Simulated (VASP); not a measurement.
Output of a VASP run:

File OSZICAR:
```
       N       E                     dE             d eps       ncg     rms          rms(c)
DAV:   1     0.552846557655E+02    0.55285E+02   -0.71623E+03  2576   0.973E+02
DAV:   2    -0.178517455673E+02   -0.73136E+02   -0.70943E+02  3390   0.162E+02
DAV:   3    -0.215280225777E+02   -0.36763E+01   -0.36461E+01  3470   0.395E+01
DAV:   4    -0.215813722479E+02   -0.53350E-01   -0.53300E-01  3322   0.546E+00
DAV:   5    -0.215824975823E+02   -0.11253E-02   -0.11250E-02  3520   0.716E-01    0.959E+00
DAV:   6    -0.214935349896E+02    0.88963E-01   -0.51466E-02  3164   0.139E+00    0.569E+00
DAV:   7    -0.214544366104E+02    0.39098E-01   -0.92083E-02  3308   0.193E+00    0.220E-01
DAV:   8    -0.214546385336E+02   -0.20192E-03   -0.76562E-03  3164   0.608E-01    0.121E-01
DAV:   9    -0.214547188154E+02   -0.80282E-04   -0.30749E-04  3518   0.129E-01    0.685E-02
DAV:  10    -0.214547464900E+02   -0.27675E-04   -0.45918E-05  3146   0.438E-02    0.240E-02
DAV:  11    -0.214547548281E+02   -0.83381E-05   -0.11168E-05  3302   0.281E-02    0.979E-03
DAV:  12    -0.214547551721E+02   -0.34401E-06   -0.35530E-07  2080   0.442E-03
   1 F= -.21454755E+02 E0= -.21454681E+02  d E =-.147979E-03
```

OUTCAR:
```
------------------------ aborting loop because EDIFF is reached ----------------------------------------
  FORCE on cell =-STRESS in cart. coord.  units (eV):
  Direction    XX          YY          ZZ          XY          YZ          ZX
  --------------------------------------------------------------------------------------
  Total       -0.9494955     -0.2952039     -0.9503722     -0.1335481     -0.0011012      0.3348981
  in kB      -19.1337047     -5.9487846    -19.1513719     -2.6911873     -0.0221899      6.7486802
  external PRESSURE =     -14.7446204 kB  Pullay stress =       0.0000000 kB
  volume of cell :       79.51
      direct lattice vectors                 reciprocal lattice vectors
     1.676082000 -5.313683000  0.000000000     0.298314760 -0.094096693  0.000000000
     1.676082000  5.313683000  0.000000000     0.298314760  0.094096693  0.000000000
     0.000000000  0.000000000  4.463582000     0.000000000  0.000000000  0.224035315
 POSITION                                       TOTAL-FORCE (eV/Angst)
 -----------------------------------------------------------------------------------
      1.67608      4.23288      4.10382         0.038088      0.218248     -0.256936
      1.67608      1.08080      1.87203         0.255748     -0.218489     -0.244106
      1.67608     -1.08080      2.59156         0.024571      0.217978      0.257744
      1.70870     -4.23288      0.35976        -0.318406     -0.217738      0.243299
 -----------------------------------------------------------------------------------
    total drift:                               -0.000012      0.000021      0.000007
  FREE ENERGIE OF THE ION-ELECTRON SYSTEM (eV)
  ---------------------------------------------------
  free  energy   TOTEN  =       -21.4547551721 eV

  energy  without entropy=      -21.4546071928  energy(sigma->0) =      -21.45468118
```
(Selected blocks of OUTCAR.)

**POSCAR**
```
P
1
    1.6760820000    -5.3136830000     0.0000000000
    1.6760820000     5.3136830000     0.0000000000
    0.0000000000     0.0000000000     4.4635820000
P
4
Direct
  0.1017000000   0.8983000000   0.9194000000
  0.3983000000   0.6017000000   0.4194000000
  0.6017000000   0.3983000000   0.5806000000
  0.9080300000   0.1114300000   0.0806000000
```

**Question.** Reconstruct the remaining input files.

**Answer.** This is not unique; one that fits is the input of the run itself, PBE GGA, plane waves, VASP's PBE PAW potentials (set 64).

**KPOINTS**
```
Automatic
0
G
 6 6 5
```

### INCAR
```
ALGO  =  Normal
EDIFF  =  1E-6
ENCUT  =  400
GGA  =  PE
ISIF  =  2
ISMEAR  =  0
LASPH  =  .True.
LCHARG  =  .False.
LREAL  =  .False.
LWAVE  =  .False.
NELM  =  100
PREC  =  Accurate
SIGMA  =  0.05
SYSTEM  =  P
```

POTCAR, in this order: P (PBE.64 set). Program: vasp_std.

The compound is P in the black structure. The cell was not relaxed at this level, atoms are displaced from their ideal sites.
